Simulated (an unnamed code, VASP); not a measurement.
**Cross-check of HfS2 between VASP and the unnamed code**

Wanted: the spread between two codes on one cell, functional and k mesh. Of the first pair: The structure shown is the start of the unnamed-code relaxation below; VASP solves that cell, so the two are compared at the walk's first step.

Main program and level: unnamed code; plane waves, with VASP 6.6.1 beside it; PBE with D3(BJ).

## 1. The starting structure

The structure is trigonal, space group P-3m1 (No. 164). Conventional cell: a = 3.655 Å, b = 3.655 Å, c = 5.850 Å, α = 90.00°, β = 90.00°, γ = 120.00°. Nearest to S lie 3 Hf at 2.56 Å. Hf has 6 S at 2.56 Å nearest. Farther neighbours and most contacts between anions are not listed.

## 2. The unnamed code: relaxation, PBE with D3(BJ)

The unnamed code runs on its default PAW (the set named soft_2) files.

The two programs are compared at the cell with which this relaxation starts, whose forces are those of its first step.

input.yaml

```yaml
crystal:
  lattice:
    - [3.655, 0.0, 0.0]
    - [-1.8275, 3.1653228508, 0.0]
    - [0.0, 0.0, 5.85]
  atoms:
    - { symbol: S, position: [0.3333333333, 0.6666666667, 0.0] }
    - { symbol: Hf, position: [0.0, 0.0, 0.2478632479] }
    - { symbol: S, position: [0.6666666667, 0.3333333333, 0.4957264957] }
kpoints:
  mp_grid: { grid: [8, 8, 4] }
scf:
  occupations: { method: fixed }
  max_iter: 120
hamiltonian:
  xc: pbe
  dispersion: d3bj
output: {}
relax:
  f_tol: 0.01
  max_steps: 40
  cell: { fix: [a, b, angles] }
```

The run is started by

```
dft run input.yaml --threads 4 --pin off --max-ram 8192MiB --backend cpu --events-out ev --progress --plain --runs-dir out
```

Numbers of over 12 decimals in the logs are rounded to 6 here.

What it wrote:

```text
Engine: dft, aarch64-unknown-linux-gnu
Pseudopotentials: kind: paw
Pseudopotential: S, paw, valence charge 6, recommended cutoff 420 eV (normal), S.paw
Pseudopotential: Hf, paw, valence charge 26, recommended cutoff 420 eV (normal), Hf.paw
Functional definition: PBE
  parameter kappa = 0.804
  parameter beta = 0.066725
  exchange = pbe_x(kappa = kappa, mu = beta*pi^2/3)
  correlation = pbe_c(beta = beta)
Crystal: 3 atoms, lattice volume = 67.680 Å³
Basis set: ecut = 420 eV, 1315 PW (Γ), exchange–correlation on 50×50×80 points (8 copies of the dense FFT grid, shifted against one another)
Bands: 23, of which v1, the nominal top of the filled ones, is band 19 counted from 1 (18 counted from 0)
Symmetry: 12 space group operations
Space group: P-3m1 (ITA 164), of the structure as read, at distance tolerance 4.1e-5 Å
k-points: 35 of 256
Non-local potential: S, projectors of the file, l = 0: 2, l = 1: 2, l = 2: 2
Non-local potential: Hf, projectors of the file, l = 0: 3, l = 1: 2, l = 2: 2, l = 3: 3
PAW form: soft (Blöchl's): semilocal exchange-correlation on the pseudo side does not see the compensation charge
PAW one-centre angular grid: S, 110 points (default); XC on 64 Gauss nodes
PAW one-centre angular grid: Hf, 590 points (default); XC on 64 Gauss nodes
Initial density: superposition of atomic densities (neutral atoms: chi_scale 0, normalization atom), corrected by the library's trained network
Initial wavefunctions: pseudopotential atomic-orbital guess
Functional: x = pbe(κ = 0.804, μ = 0.219515), c = pbe(β = 0.066725)
SCF iter   1: F=—  HF=-17531.145457 eV  |F-HF|=—  |Δ(HF+E_count)|=         —  Δρ=1.43e-3  dr2=7.51e-4  ethr=1.77e-3  ⟨swp⟩=4.9  Hψ=3019  notcnv=0  defer=70
preconditioner: auto → Resta (q_TF=auto, 2.478 Å⁻¹)  ε∞=5.5  [insulator: Δε(μ)=0.988 eV  Ē_g=11.700 eV  n_scr=22 (ndim 8)  ℏωp=24.7 eV  f_vac=0.063  ε∞_Penn≈5.5]
SCF iter   2: F=—  HF=-17531.145136 eV  |F-HF|=—  |Δ(HF+E_count)|=   3.21e-4  Δρ=8.35e-4  dr2=2.49e-4  ethr=1.98e-6  ⟨swp⟩=2.6  Hψ=1872  notcnv=0  defer=70
SCF iter   3: F=—  HF=-17531.145442 eV  |F-HF|=—  |Δ(HF+E_count)|=   3.06e-4  Δρ=1.35e-4  dr2=2.51e-5  ethr=6.56e-7  ⟨swp⟩=2.0  Hψ=1374  notcnv=0  defer=70
SCF iter   4: F=—  HF=-17531.145503 eV  |F-HF|=—  |Δ(HF+E_count)|=   6.06e-5  Δρ=8.84e-5  dr2=1.18e-5  ethr=6.61e-8  ⟨swp⟩=2.4  Hψ=1432  notcnv=0
SCF iter   5: F=—  HF=-17531.145509 eV  |F-HF|=—  |Δ(HF+E_count)|=   6.04e-6  Δρ=7.09e-5  dr2=6.01e-6  ethr=3.09e-8  ⟨swp⟩=2.0  Hψ=1317  notcnv=0
SCF iter   6: F=—  HF=-17531.145509 eV  |F-HF|=—  |Δ(HF+E_count)|=   8.47e-9  Δρ=2.12e-5  dr2=3.74e-7  ethr=1.58e-8  ⟨swp⟩=2.7  Hψ=1308  notcnv=0  defer=1
SCF iter   7: F=-17531.145509 eV  HF=-17531.145509 eV  |F-HF|=1.31e-8  |Δ(HF+E_count)|=   4.28e-7  Δρ=7.16e-6  dr2=6.19e-8  ethr=2.63e-10  ⟨swp⟩=4.9  Hψ=2940  notcnv=0
SCF 1 converged in 7 iterations: F = -17531.145509 eV  dr2 = 6.19e-8
  greatest PAW one-centre occupation: 0.999 electrons in one spin orbital (limit 2), on the Hf atom at site 1 (counted from 0), in its partial waves of l = 0
relax step   1: F+E_penalty+E_count = -17531.14550909 eV  Δ(F+E_penalty+E_count) = +0.000e0 eV  max|allowed force component| = 1.533e-1 eV/Å  Δτ_max = 0.0000 Å  P = -2.408 GPa  Ω = 67.680 Å³  fix = [a, b, alpha, beta, gamma]  reactions: a -2.805, b -2.805 GPa  (7 SCF iters, dr2 threshold 1.00e-7 eV, accepted)
[...]
relax step   2: F+E_penalty+E_count = -17531.14782219 eV  Δ(F+E_penalty+E_count) = -2.313e-3 eV  max|allowed force component| = 1.756e-1 eV/Å  Δτ_max = 0.0086 Å  P = -0.703 GPa  Ω = 66.703 Å³  energy of the carried Pulay correction = +1.363e-4 eV  fix = [a, b, alpha, beta, gamma]  reactions: a -1.478, b -1.478 GPa  (6 SCF iters, dr2 threshold 3.00e-7 eV, accepted)
[...]
relax step   3: F+E_penalty+E_count = -17531.15056579 eV  Δ(F+E_penalty+E_count) = -2.744e-3 eV  max|allowed force component| = 1.509e-4 eV/Å  Δτ_max = 0.0221 Å  P = -1.402 GPa  Ω = 66.294 Å³  energy of the carried Pulay correction = +1.939e-4 eV  fix = [a, b, alpha, beta, gamma]  reactions: a -2.128, b -2.128 GPa  (6 SCF iters, dr2 threshold 3.00e-7 eV, accepted)
[...]
relax step   4: F+E_penalty+E_count = -17531.15037643 eV  Δ(F+E_penalty+E_count) = +1.894e-4 eV  max|allowed force component| = 2.635e-4 eV/Å  Δτ_max = 0.0000 Å  P = -1.402 GPa  Ω = 66.294 Å³  fix = [a, b, alpha, beta, gamma]  reactions: a -2.128, b -2.128 GPa  stress off target by 4.81e-2 GPa on what of the cell is left free  SCF on the basis re-selected at this cell (its energy is not comparable with the rows above)  (7 SCF iters)
basis re-selected at this cell: Δ(F+E_penalty+E_count) = +1.894e-4 eV, ΔP = -0.000 GPa vs the last step (what re-selecting the basis moved, of the pressure what is left beyond the Pulay correction that the steps carried, after the strain that the cell walked since its last selection, with what the two solves' SCF thresholds leave and, on support functions, any second-order correction that the steps lacked; it is no m [...]
SCF converged after 7 iterations
Free energy (F): -17531.150376 eV
Harris-Foulkes:  -17531.150376 eV  (|F-HF|=7.28e-12)
Internal energy: -17531.150376 eV  (E = F + TS)
E sigma→0 (E₀):  -17531.150376 eV
Fermi energy:    9.425339 eV
--- Per-component energies (eV) ---
  E_band       = -202.852973
  E_kinetic    = 634.000764
  E_local      = -8015.403765  (includes V_loc(G=0)·N_el)
  E_nonlocal   = -1186.933159
  E_hartree    = 3695.352907
  E_xc         = -494.003571
  E_vxc        = -440.677593  (∫ρ·V_xc dr)
  E_paw        = -8127.275838  (= ΣΔE_a)
  E_vpaw       = 1415.454933  (= ΣTr[D̂ρ^β])
  E_aug_tail   = 0.000002  (compensation charges beyond the density's cutoff)
  E_ewald      = -4035.887273
  E_disp       = -1.000444  (pairwise vdW)
  E_smearing   = -0.000000  (= −TS)
  E_closure    = 0.000000  (closes the sum)
  Σ components = -17531.150376   (vs F -17531.150376, Δ=0.00e0)
--- Forces (eV/Å), atoms counted from 1 ---
  atom   1  S     -0.00000000    -0.00000000    -0.00026353
  atom   2  Hf     0.00000000    -0.00000000     0.00000000
  atom   3  S     -0.00000000     0.00000000     0.00026353
  max |Σ_I F_I| component: 1.85e-17 eV/Å
--- Stress (GPa, compression-positive) ---
       -2.127600       0.000000       0.000000
       -0.000000      -2.127600      -0.000000
        0.000000      -0.000000       0.048060
  P = ⅓ Tr σ = -1.4024 GPa (-14.024 kbar)
--- Relaxed structure (3 steps of the walk, 3 accepted, 1 SCFs on fresh bases) ---
  F+E_penalty+E_count = -17531.15037643 eV   max|allowed force component| = 2.635e-4 eV/Å   (the final SCF, on the basis selected at the relaxed cell)
  cell:  # Å, volume = 66.2942 Å³
    - [3.655000, 0, 0]
    - [-1.827500, 3.165323, 0]
    - [0, 0, 5.730203]
  atoms:
    - { symbol: S, position: [0.333333, 0.666667, -0.0023033] }
    - { symbol: Hf, position: [0, 0, 0.247863] }
    - { symbol: S, position: [0.666667, 0.333333, 0.498030] }
```

Run time: 3.4 s. Hardware: 4 threads of Arm Neoverse V1, shared host; peak memory 0.4 GiB.

## 3. VASP: single point, PBE with D3(BJ), start cell, pair 1

The same cell, functional and mesh now go to VASP, with its own data sets.

Lines of VASP's logs that name or quote its potential files are left out.

INCAR

```
SYSTEM = HfS2
PREC = Accurate
ENCUT = 400
EDIFF = 1E-06
NELM = 120
ISMEAR = 0
SIGMA = 0.01
LREAL = .FALSE.
ALGO = Normal
GGA = PE
IVDW = 12
NBANDS = 17
LASPH = .TRUE.
LORBIT = 11
LWAVE = .FALSE.
LCHARG = .FALSE.
ISIF = 2
GGA_COMPAT = .FALSE.
EFERMI = MIDGAP
```

POSCAR

```
HfS2
1.0
    3.6550000000      0.0000000000      0.0000000000
   -1.8275000000      3.1653230000      0.0000000000
    0.0000000000      0.0000000000      5.8500000000
S Hf
2 1
Direct
    0.3333332807      0.6666665614      0.0000000000
    0.6666667193      0.3333334386      0.4957264957
    0.0000000000      0.0000000000      0.2478632479
```

KPOINTS

```
Automatic mesh
0
Gamma
8 8 4
0 0 0
```

Potentials, in the order of the species: S and Hf_pv (PBE family, release 64).

The run is started by

```
mpirun -np 1 vasp_std
```

What it wrote:

```text
[banner, memory and clock lines left out]
running    1 mpi-ranks, on    1 nodes
 distrk:  each k-point on    1 cores,    1 groups
 distr:  one band on    1 cores,    1 groups

 POSCAR found type information on POSCAR S Hf
 POSCAR found :  2 types and       3 ions
 LDA part: xc-table for (Slater+PW92), standard interpolation
 POSCAR, INCAR and KPOINTS ok, starting setup
 FFT: planning ... GRIDC
 FFT: planning ... GRID_SOFT
 FFT: planning ... GRID
 WAVECAR not read
 entering main loop
       N       E                     dE             d eps       ncg     rms          rms(c)
DAV:   1     0.787697876499E+02    0.78770E+02   -0.98515E+03  1190   0.945E+02
DAV:   2    -0.203221332266E+02   -0.99092E+02   -0.96863E+02  1543   0.216E+02
DAV:   3    -0.247036500581E+02   -0.43815E+01   -0.43701E+01  1577   0.419E+01
DAV:   4    -0.247558369303E+02   -0.52187E-01   -0.52161E-01  1706   0.527E+00
DAV:   5    -0.247568935098E+02   -0.10566E-02   -0.10562E-02  1656   0.688E-01    0.473E+01
DAV:   6    -0.229813364207E+02    0.17756E+01   -0.49802E+00  1368   0.107E+01    0.358E+01
DAV:   7    -0.229349137546E+02    0.46423E-01   -0.15572E+00  1613   0.726E+00    0.408E+00
DAV:   8    -0.228880868544E+02    0.46827E-01   -0.23027E-01  1477   0.272E+00    0.165E+00
DAV:   9    -0.228845814233E+02    0.35054E-02   -0.24856E-02  1596   0.948E-01    0.672E-01
DAV:  10    -0.228847069551E+02   -0.12553E-03   -0.32059E-03  1587   0.301E-01    0.320E-01
DAV:  11    -0.228847654645E+02   -0.58509E-04   -0.94306E-05  1509   0.723E-02    0.164E-01
DAV:  12    -0.228847644416E+02    0.10228E-05   -0.22109E-05  1545   0.252E-02    0.250E-02
DAV:  13    -0.228847665337E+02   -0.20921E-05   -0.54096E-06  1449   0.131E-02    0.594E-03
DAV:  14    -0.228847666555E+02   -0.12184E-06   -0.66253E-07  1105   0.513E-03
   1 F= -.23861781E+02 E0= -.23861781E+02  d E =0.000000E+00
```

Hardware: 1 MPI rank of Intel Xeon 6975P-C (Granite Rapids), shared host.

(Part 1 of 2 ends here.)

[Lines on the potential files, build, host, timing and source positions are cut from VASP's logs without a mark.]

[Logs are printed without paths, hosts, clocks, repeated set-up lines and the standing remarks that a program may print on its own settings, such as how far it seeks lower states.]

[Hosts, paths, dates, database ids (printed as entryN), source tags and the programs' standing remarks are cut or masked in the printed files.]

[VASP runs that did not converge can be left out without a line of their own.]
